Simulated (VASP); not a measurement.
Consider the following.

```
CELL_PARAMETERS angstrom
      0.00000     3.00923     3.00923
      3.00923     0.00000     3.00923
      3.00923     3.00923     0.00000
ATOMIC_POSITIONS crystal
  Sr 0.00000 0.00000 0.00000
```

All values below come from PBE GGA, VASP's PBE PAW potentials (set 64) (plane waves; VASP). Run with 480 eV cut-off, 8×8×8 Γ-centred mesh, Gaussian smearing of 0.050 eV, potentials Sr_sv.

Each row applies one change to this cell, which was relaxed at other settings and keeps the small stress of the first row; at a fixed cut-off the stress holds a Pulay part, so it need not integrate to ΔE exactly. Stress is in GPa, positive when the cell is compressed.

```csv
change,ΔE (meV/atom),σxx,σyy,σzz,"largest shear component, with its sign (GPa)",largest force (eV/Å)
none,0.0,0.00,0.00,0.00,0.00,0.000
uniaxial strain of -0.5 % along x,0.1,0.08,0.05,0.05,0.00,0.000
isotropic strain of +1.5 %,3.9,-0.50,-0.50,-0.50,0.00,0.000
isotropic strain of +2.0 %,7.0,-0.65,-0.65,-0.65,0.00,0.000
biaxial strain of +3.0 % in the xy plane,7.6,-0.71,-0.71,-0.53,0.00,0.000
biaxial strain of +1.0 % in the yz plane,0.8,-0.19,-0.26,-0.26,0.00,0.000
uniaxial strain of +1.5 % along y,0.6,-0.14,-0.25,-0.14,0.00,0.000
```

Failed runs are left out, and for metals the shear rows, which the mesh's noise covers.

The compound is Sr in the fcc structure.
